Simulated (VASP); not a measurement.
# LiLa8Ga8O24 (a cell with a defect) in VASP: single point with PBEsol

Aim: the single point of LiLa8Ga8O24 (a cell with a defect) with PBEsol.

Everything below comes from runs of VASP 6.6.1. Logs are shortened: lines on timing, memory, paths and dates and some standing lists are left out, and cuts for length are marked.

## (1) The cell of the first run

The cell holds a defect, 41 atoms: a = 7.729 Å, b = 7.729 Å, c = 7.729 Å, α = 90.00°, β = 90.00°, γ = 90.00°.

## (2) Single point, PBEsol

File INCAR:

```
PREC = Accurate
ENCUT = 520
EDIFF = 1E-6
ISMEAR = -1
SIGMA = 0.05
LREAL = Auto
LASPH = True
NELM = 60
ALGO = Normal
ISIF = 2
LWAVE = False
LCHARG = False
GGA = PS
NBANDS = 196
NELECT = 338.0
ISYM = 0
```

File KPOINTS:

```
Automatic mesh
0
Gamma
  1 1 1
  0.25 0.25 0.25
```

File POSCAR:

```
LiLa8Ga8O24
1.0
    7.7293080000      0.0000000000      0.0000000000
    0.0000000000      7.7293080000      0.0000000000
    0.0000000000      0.0000000000      7.7293080000
La Ga O Li
8 8 24 1
Direct
    0.9726680000      0.9949710000      0.0063870000
    0.9830850000      0.9928540000      0.5092750000
    0.0188240000      0.4971750000      0.9891000000
    0.0098850000      0.4977660000      0.4934370000
    0.4842660000      0.9990360000      0.0266120000
    0.4802500000      0.9957570000      0.5193300000
    0.5149240000      0.5192110000      0.9380960000
    0.5159700000      0.5025810000      0.5002490000
    0.2245200000      0.2312680000      0.2613160000
    0.2484980000      0.2459810000      0.7576210000
    0.2453870000      0.7420290000      0.2528100000
    0.2432170000      0.7545590000      0.7517480000
    0.7454840000      0.2451370000      0.2517990000
    0.7503900000      0.2459220000      0.7504450000
    0.7406340000      0.7411480000      0.2474030000
    0.7543140000      0.7538370000      0.7446410000
    0.2945310000      0.2915210000      0.0155250000
    0.2052220000      0.2059330000      0.5070360000
    0.2749020000      0.7094740000      0.0016180000
    0.2162530000      0.7843800000      0.5033390000
    0.7074260000      0.2155170000      0.0001300000
    0.7807120000      0.2832660000      0.4999010000
    0.7164210000      0.7790900000      0.9965350000
    0.7735100000      0.7102360000      0.4963600000
    0.9897190000      0.2900620000      0.2183340000
    0.9997750000      0.2223050000      0.7934780000
    0.9913240000      0.6972570000      0.2242930000
    0.9982860000      0.7786560000      0.7795410000
    0.4902670000      0.1929690000      0.2935740000
    0.4987400000      0.2797510000      0.7154550000
    0.4928700000      0.7906780000      0.2815420000
    0.4987330000      0.7278660000      0.7152540000
    0.1998550000      0.9907350000      0.2124290000
    0.2821930000      0.0007750000      0.7915110000
    0.2762520000      0.4919220000      0.3033480000
    0.2256530000      0.4982350000      0.7246620000
    0.7866090000      0.9952190000      0.2722350000
    0.7285060000      0.9987220000      0.7117940000
    0.6724620000      0.4903120000      0.2175230000
    0.7789440000      0.5010010000      0.7754940000
    0.4520800000      0.3838000000      0.1915520000
```

Potentials or basis: VASP PAW PBE potentials, release 64 (La, Ga_d, O, Li_sv).

Launch:

```console
$ cat potpaw_PBE.64/La/POTCAR potpaw_PBE.64/Ga_d/POTCAR potpaw_PBE.64/O/POTCAR potpaw_PBE.64/Li_sv/POTCAR > POTCAR
$ mpirun -np 1 vasp_std > vasp.out
```

OUTCAR:

```text
PREC = Accurate
   ENCUT = 520
   EDIFF = 1E-6
   ISMEAR = -1
   LREAL = Auto
   LASPH = True
   NELM = 60
   ISIF = 2
   GGA = PS
   NELECT = 338.0
   ISYM = 0

 ion  position               nearest neighbor table
   1  0.973  0.995  0.006-  33 2.37  26 2.42  28 2.43  37 2.51  23 2.59  21 2.67  25 2.81  16 3.23
                            13 3.23  15 3.25  14 3.26
   2  0.983  0.993  0.509-  18 2.38  37 2.38  20 2.42  38 2.51  28 2.67  24 2.72  22 2.74  16 3.14
                            14 3.25   9 3.25
   3  0.019  0.497  0.989-  27 2.40  25 2.40  40 2.48  19 2.57  36 2.59  26 2.61  17 2.67  28 2.72
                            10 3.18  12 3.21  11 3.29
   4  0.010  0.498  0.493-  22 2.43  36 2.44  24 2.46  35 2.53  27 2.59  25 2.67  18 2.72  20 2.73
                            40 2.82   9 3.20  11 3.22
   5  0.484  0.999  0.027-  34 2.40  21 2.41  23 2.48  31 2.55  29 2.55  33 2.63  17 2.70  19 2.77
                            11 3.23   9 3.25  13 3.27  15 3.29
   6  0.480  0.996  0.519-  29 2.32  38 2.43  31 2.43  32 2.57  34 2.60  20 2.62  30 2.67  18 2.68
                            12 3.17  10 3.22
   7  0.515  0.519  0.938-  41 2.27  32 2.36  40 2.40  19 2.42  39 2.49  17 2.52  30 2.53  23 2.58
                            36 2.78  21 2.82  16 2.99  12 3.13  14 3.14  10 3.26   8 3.39
   8  0.516  0.503  0.500-  30 2.40  35 2.40  32 2.41  39 2.50  24 2.56  41 2.60  22 2.66  31 2.80
                            15 3.20  16 3.28  13 3.29   7 3.39
   9  0.225  0.231  0.261-  25 1.90  33 1.91  18 1.92  17 2.03  35 2.08  29 2.09  41 2.19   4 3.20
                             5 3.25   2 3.25
  10  0.248  0.246  0.758-  34 1.93  26 1.95  36 1.97  30 1.98  18 1.99  17 2.06   3 3.18   6 3.22
                             7 3.26
  11  0.245  0.742  0.253-  31 1.96  19 1.97  20 1.98  33 1.98  35 1.99  27 2.01   4 3.22   5 3.23
                             3 3.29
  12  0.243  0.755  0.752-  28 1.91  20 1.95  34 1.95  19 1.98  36 2.00  32 2.01   7 3.13   6 3.17
                             3 3.21
  13  0.745  0.245  0.252-  25 1.94  22 1.96  37 1.96  21 1.98  39 1.99  29 2.04  41 2.55   1 3.23
                             5 3.27   8 3.29
  14  0.750  0.246  0.750-  38 1.94  26 1.96  22 1.97  21 1.97  30 1.98  40 1.99   7 3.14   2 3.25
                             1 3.26
  15  0.741  0.741  0.247-  24 1.96  23 1.97  31 1.97  27 1.98  37 2.00  39 2.02   8 3.20   1 3.25
                             5 3.29
  16  0.754  0.754  0.745-  28 1.91  38 1.92  24 1.95  40 1.98  23 1.98  32 2.00   7 2.99   2 3.14
                             1 3.23   8 3.28
  17  0.295  0.292  0.016-  41 1.96   9 2.03  10 2.06   7 2.52   3 2.67   5 2.70
  18  0.205  0.206  0.507-   9 1.92  10 1.99   2 2.38   6 2.68   4 2.72
  19  0.275  0.709  0.002-  11 1.97  12 1.98   7 2.42   3 2.57   5 2.77
  20  0.216  0.784  0.503-  12 1.95  11 1.98   2 2.42   6 2.62   4 2.73
  21  0.707  0.216  0.000-  14 1.97  13 1.98   5 2.41   1 2.67   7 2.82
  22  0.781  0.283  0.500-  13 1.96  14 1.97   4 2.43   8 2.66   2 2.74
  23  0.716  0.779  0.997-  15 1.97  16 1.98   5 2.48   7 2.58   1 2.59
  24  0.774  0.710  0.496-  16 1.95  15 1.96   4 2.46   8 2.56   2 2.72
  25  0.990  0.290  0.218-   9 1.90  13 1.94   3 2.40   4 2.67   1 2.81
  26  1.000  0.222  0.793-  10 1.95  14 1.96   1 2.42   3 2.61
  27  0.991  0.697  0.224-  15 1.98  11 2.01   3 2.40   4 2.59
  28  0.998  0.779  0.780-  12 1.91  16 1.91   1 2.43   2 2.67   3 2.72
  29  0.490  0.193  0.294-  41 1.70  13 2.04   9 2.09   6 2.32   5 2.55
  30  0.499  0.280  0.715-  10 1.98  14 1.98   8 2.40   7 2.53   6 2.67
  31  0.493  0.791  0.282-  11 1.96  15 1.97   6 2.43   5 2.55   8 2.80
  32  0.499  0.728  0.715-  16 2.00  12 2.01   7 2.36   8 2.41   6 2.57
  33  0.200  0.991  0.212-   9 1.91  11 1.98   1 2.37   5 2.63
  34  0.282  0.001  0.792-  10 1.93  12 1.95   5 2.40   6 2.60
  35  0.276  0.492  0.303-  41 1.81  11 1.99   9 2.08   8 2.40   4 2.53
  36  0.226  0.498  0.725-  10 1.97  12 2.00   4 2.44   3 2.59   7 2.78
  37  0.787  0.995  0.272-  13 1.96  15 2.00   2 2.38   1 2.51
  38  0.729  0.999  0.712-  16 1.92  14 1.94   6 2.43   2 2.51
  39  0.672  0.490  0.218-  41 1.90  13 1.99  15 2.02   7 2.49   8 2.50
  40  0.779  0.501  0.775-  16 1.98  14 1.99   7 2.40   3 2.48   4 2.82
  41  0.452  0.384  0.192-  29 1.70  35 1.81  39 1.90  17 1.96   9 2.19   7 2.27  13 2.55   8 2.60

IMPORTANT INFORMATION: All symmetrisations will be switched off!
NOSYMM: (Re-)initialisation of all symmetry stuff for point group C_1.

----------------------------------------------------------------------------------------

                                     Primitive cell

  volume of cell :     461.7659

  direct lattice vectors                    reciprocal lattice vectors
     7.729308000  0.000000000  0.000000000     0.129377688  0.000000000  0.000000000
     0.000000000  7.729308000  0.000000000     0.000000000  0.129377688  0.000000000
     0.000000000  0.000000000  7.729308000     0.000000000  0.000000000  0.129377688

  length of vectors
     7.729308000  7.729308000  7.729308000     0.129377688  0.129377688  0.129377688

  position of ions in fractional coordinates (direct lattice)
     0.972668000  0.994971000  0.006387000
     0.983085000  0.992854000  0.509275000
     0.018824000  0.497175000  0.989100000
     0.009885000  0.497766000  0.493437000
     0.484266000  0.999036000  0.026612000
     0.480250000  0.995757000  0.519330000
[... 33 lines left out ...]
     0.778944000  0.501001000  0.775494000
     0.452080000  0.383800000  0.191552000

  ion indices of the primitive-cell ions
   primitive index   ion index
                 1           1
                 2           2
                 3           3
                 4           4
                 5           5
                 6           6
[... 33 lines left out ...]
                40          40
                41          41

----------------------------------------------------------------------------------------

 KPOINTS: Automatic mesh

Automatic generation of k-mesh.
 Grid dimensions read from file:
 generate k-points for:    1    1    1

 Generating k-lattice:

  Cartesian coordinates                     Fractional coordinates (reciprocal lattice)
     0.129377688  0.000000000  0.000000000     1.000000000  0.000000000  0.000000000
     0.000000000  0.129377688  0.000000000     0.000000000  1.000000000  0.000000000
     0.000000000  0.000000000  0.129377688     0.000000000  0.000000000  1.000000000

  Length of vectors
     0.129377688  0.129377688  0.129377688

  Shift w.r.t. Gamma in fractional coordinates (k-lattice)
     0.250000000  0.250000000  0.250000000

 Subroutine IBZKPT returns following result:
 ===========================================

 Found      4 irreducible k-points:

 Following reciprocal coordinates:
            Coordinates               Weight
  0.250000  0.250000  0.250000      2.000000
 -0.250000  0.250000  0.250000      2.000000
 -0.250000 -0.250000  0.250000      2.000000
  0.250000 -0.250000  0.250000      2.000000
   k-points           NKPTS =      4   k-points in BZ     NKDIM =      4   number of bands    NBANDS=    196
   number of dos      NEDOS =    301   number of ions     NIONS =     41
   total plane-waves  NPLWV = 216000
   dimension x,y,z NGX =    60 NGY =   60 NGZ =   60
   dimension x,y,z NGXF=   120 NGYF=  120 NGZF=  120
   ions per type =               8   8  24   1
   NGX,Y,Z   is equivalent  to a cutoff of  12.91, 12.91, 12.91 a.u.
   NGXF,Y,Z  is equivalent  to a cutoff of  25.81, 25.81, 25.81 a.u.
 SYSTEM =  unknown system
   PREC   = accura    normal or accurate (medium, high low for compatibility)
   ISTART =      0    job   : 0-new  1-cont  2-samecut
   ICHARG =      2    charge: 1-file 2-atom 10-const
   ISPIN  =      1    spin polarized calculation?
   LNONCOLLINEAR =      F non collinear calculations
   LSORBIT =      F    spin-orbit coupling
   LASPH  =      T    aspherical Exc in radial PAW
   ENCUT  =  520.0 eV  38.22 Ry    6.18 a.u.  14.37 14.37 14.37*2*pi/ulx,y,z
   NELM   =     60;   NELMIN=  2; NELMDL= -5     # of ELM steps
   EDIFF  = 0.1E-05   stopping-criterion for ELM
   LREAL  =      T    real-space projection
   EDIFFG = 0.1E-04   stopping-criterion for IOM
   NSW    =      0    number of steps for IOM
   IBRION =     -1    ionic relax: 0-MD 1-quasi-New 2-CG
   NFREE  =      0    steps in history (QN), initial steepest desc. (CG)
   ISIF   =      2    stress and relaxation
   ISYM   =      0    0-nonsym 1-usesym 2-fastsym
   POTIM  = 0.5000    time-step for ionic-motion
   TEBEG  =    0.0;   TEEND  =   0.0 temperature during run
   PSTRESS=    0.0 pullay stress
   NELECT =     338.0000    total number of electrons
   NUPDOWN=      -1.0000    fix difference up-down
   EMIN   =  10.00;   EMAX   =-10.00  energy-range for DOS
   EFERMI =   0.00;   METHOD = LEGACY
   ISMEAR =    -1;   SIGMA  =   0.05  broadening in eV -4-tet -1-fermi 0-gaus
   EFERMI_NEDOS =   21; number of points for ismear=-14 and -15
   IALGO  =     38    algorithm
   IMIX   =      4    mixing-type and parameters
     AMIX     =   0.40;   BMIX     =  1.00
     AMIX_MAG =   1.60;   BMIX_MAG =  1.00
  volume/ion in A,a.u.               =      11.26        76.00
  Fermi-wavevector in a.u.,A,eV,Ry     =   1.475389  2.788080 29.616778  2.176772
  Thomas-Fermi vector in A             =   2.590044
   LORBIT       =      0    0 simple, 1 ext, 2 COOP (PROOUT), +10 PAW based schemes
   GGA     = PS    functional components
   LHFCALC =     F    Hartree Fock is set to
   AEXX    =    0.0000 exact exchange contribution
   IVDW    =     0    specifies the selected vdW correction
   LEPSILON=     F    determine dielectric tensor
   LRPA    =     F    only Hartree local field effects (RPA)
 non-spin polarized calculation
  energy-cutoff  :      520.00
  volume of cell :      461.77
 maximum number of plane-waves:     12452
 NGX is ok and might be reduce to    60
   NGX = 29   NGY = 29   NGZ = 29

 number of electron     338.0000044 magnetization

 Free energy of the ion-electron system (eV)
  ---------------------------------------------------
  ext. energy  EPLUGINS =         0.00000000
  ---------------------------------------------------
  free energy    TOTEN  =      -315.20088476 eV

  energy without entropy =     -315.20088476  energy(sigma->0) =     -315.20088476

 E-fermi :   8.0925     XC(G=0): -12.1847

 val. band max:        6.7762744417   @ k =   0.2500  -0.2500   0.2500
 cond. band min:      11.3337737102   @ k =   0.2500  -0.2500   0.2500
 fundamental gap:      4.5574992685
 Fermi energy:         8.0925255936

 k-point     1 :       0.2500    0.2500    0.2500
  band No.  band energies     occupation
      1     -36.2389      2.00000
      2     -22.9542      2.00000
      3     -22.8439      2.00000
      4     -22.8211      2.00000
      5     -22.7917      2.00000
      6     -22.7716      2.00000
[... 725 lines left out ...]
    180      12.0248      0.00000
    181      12.0380      0.00000
 [bands above 181 left out]

------------------------ aborting loop because EDIFF is reached ----------------------------------------

  FORCE on cell =-STRESS in cart. coord.  units (eV):
  Direction    XX          YY          ZZ          XY          YZ          ZX
  --------------------------------------------------------------------------------------
  -------------------------------------------------------------------------------------
  Total        2.4643617      6.3166717     11.6057687      2.3217326     -4.5966087     -3.8584299
  in kB        8.5505330     21.9167950     40.2682404      8.0556564    -15.9487363    -13.3874959
  external PRESSURE =      23.5785228 kB  Pullay stress =       0.0000000 kB

 VOLUME and BASIS-vectors are now :
 -----------------------------------------------------------------------------
  energy-cutoff  :      520.00
  volume of cell :      461.77
      direct lattice vectors                 reciprocal lattice vectors
     7.729308000  0.000000000  0.000000000     0.129377688  0.000000000  0.000000000
     0.000000000  7.729308000  0.000000000     0.000000000  0.129377688  0.000000000
     0.000000000  0.000000000  7.729308000     0.000000000  0.000000000  0.129377688

 POSITION                                       TOTAL-FORCE (eV/Angst)
 -----------------------------------------------------------------------------------
      7.51805      7.69044      0.04937        -0.006486     -0.030604      0.044873
      7.59857      7.67407      3.93634        -0.037643      0.055059     -0.013731
      0.14550      3.84282      7.64506        -0.014990      0.040787     -0.046223
      0.07640      3.84739      3.81393         0.014880     -0.059771      0.003831
      3.74304      7.72186      0.20569        -0.030896      0.040448     -0.011995
      3.71200      7.69651      4.01406         0.006412     -0.021176      0.045531
[... 33 lines left out ...]
      6.02070      3.87239      5.99403        -0.013628     -0.058384      0.020193
      3.49427      2.96651      1.48056         0.018289      0.085717     -0.039679
 -----------------------------------------------------------------------------------
    total drift:                                0.019581      0.001568      0.020193

  FREE ENERGIE OF THE ION-ELECTRON SYSTEM (eV)
  ---------------------------------------------------
  free  energy   TOTEN  =      -315.2008847611 eV

  energy  without entropy=     -315.2008847611  energy(sigma->0) =     -315.20088476
```

It took 20 min on 1 thread of Intel Xeon Platinum 8259CL at 2.50GHz (Skylake/Cascade Lake), shared host; peak memory 0.66 GiB.

What came out:

- Free energy: -315.2009 eV
- Largest force: 0.129 eV/Å

Forces in eV/Å, atoms in the order of the input:
```
La  -0.006 -0.031  0.045
La  -0.038  0.055 -0.014
La  -0.015  0.041 -0.046
La   0.015 -0.060  0.004
La  -0.031  0.040 -0.012
La   0.006 -0.021  0.046
La   0.038 -0.023 -0.015
La  -0.006  0.061 -0.016
Ga  -0.048 -0.035  0.019
Ga   0.004 -0.001  0.000
Ga   0.007  0.006 -0.009
Ga   0.009  0.004  0.013
Ga   0.011 -0.010 -0.007
Ga  -0.004 -0.006  0.011
Ga  -0.010  0.000 -0.010
Ga  -0.001  0.005  0.000
O   -0.040  0.021 -0.059
O    0.019 -0.034  0.058
O    0.050 -0.020 -0.011
O   -0.033  0.030 -0.020
O    0.048 -0.030  0.030
O   -0.020  0.044 -0.049
O   -0.055  0.019  0.039
O    0.043 -0.031 -0.011
O    0.015  0.038 -0.041
O   -0.017 -0.025  0.043
O    0.051 -0.034  0.030
O   -0.037  0.028 -0.039
O    0.016 -0.113  0.061
O    0.000  0.018 -0.045
O   -0.048  0.027 -0.008
O    0.041 -0.048  0.032
O    0.010  0.043 -0.022
O    0.023 -0.063 -0.015
O   -0.030 -0.056  0.060
O   -0.004  0.037  0.009
O    0.026 -0.075 -0.012
O    0.015  0.080 -0.036
O   -0.008  0.089  0.017
O   -0.014 -0.058  0.020
Li   0.018  0.086 -0.040
```

Caveat: the k points lie up to 0.81 Å⁻¹ apart; the cell carries a net charge on a neutralising background, which shifts energy and pressure; the cell is charged against a uniform background, so pressure and absolute levels hang on convention; the cutoff is under 1.25 times the usual one of these potentials, so pressure, stress and relaxed cells hold a basis-set (Pulay) error; the PAW data sets were made with another functional, which shifts forces and pressure a little; spin-orbit coupling is left out, which moves the levels of the heavy elements.
